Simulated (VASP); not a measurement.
All values below come from PBE GGA, VASP's PBE PAW potentials (set 64) (plane waves; VASP).

A VASP calculation is set up with these files.

INCAR:
```
# general
SYSTEM =BAs
PREC   =Accurate
ENCUT  =620   # plane-wave cut-off (eV)
LREAL  =.FALSE.
LASPH  =.TRUE.   # aspherical one-centre terms

# electronic loop
EDIFF  =1E-6   # SCF stop (eV)
NELM   =100   # most electronic steps
ALGO   =Normal   # blocked Davidson
LMAXMIX=4   # l cut-off of mixed one-centre charges

# smearing
ISMEAR =0   # Gaussian
SIGMA  =0.05

# functional
GGA    =PE   # PBE

# ions
IBRION =2   # conjugate gradients
NSW    =40
ISIF   =3   # ions, shape and volume
EDIFFG =-0.02   # ionic stop
PSTRESS=300   # kbar

# output
LWAVE  =.FALSE.
LCHARG =.FALSE.
```

POSCAR:
```
BAs
1
    0.0000000000     2.2816073264     2.2816073264
    2.2816073264    -0.0000000000     2.2816073264
    2.2816073264     2.2816073264    -0.0000000000
B As
1 1
Direct
  0.0000000000   0.0000000000   0.0000000000
  0.2500000000   0.2500000000   0.2500000000
```

KPOINTS:
```
Automatic mesh
0
Gamma
10 10 10
0 0 0
```

POTCAR, in this order: B As (PBE.64 set). Program: vasp_std.

Question: Predict the energy per atom (σ→0), without the pressure–volume term.

Answer: 
```json
{
 "energy per atom (σ→0)": "-5.538 eV/atom"
}
```

### OSZICAR
```
...
DAV:   6    -0.111835707451E+02    0.83597E+00   -0.23649E+00   808   0.860E+00    0.296E+00
DAV:   7    -0.110835122714E+02    0.10006E+00   -0.35058E-01  1040   0.356E+00    0.107E+00
DAV:   8    -0.110747864192E+02    0.87259E-02   -0.23193E-02   808   0.112E+00    0.145E-01
DAV:   9    -0.110751397030E+02   -0.35328E-03   -0.53976E-04   984   0.207E-01    0.880E-02
DAV:  10    -0.110753044669E+02   -0.16476E-03   -0.26504E-04   888   0.125E-01    0.201E-02
DAV:  11    -0.110753075293E+02   -0.30624E-05   -0.80713E-06  1072   0.234E-02    0.178E-02
DAV:  12    -0.110753066998E+02    0.82948E-06   -0.20648E-06   808   0.104E-02
   1 F= -.66273211E+01 E0= -.66273211E+01  d E =-.662732E+01
```

The compound is BAs in the zinc blende structure. It was relaxed first under an external pressure of 30 GPa. With PSTRESS set, F and E0 in the last line of OSZICAR include the pressure–volume term, so they are enthalpies of the cell; the electronic steps above give its energy without that term.
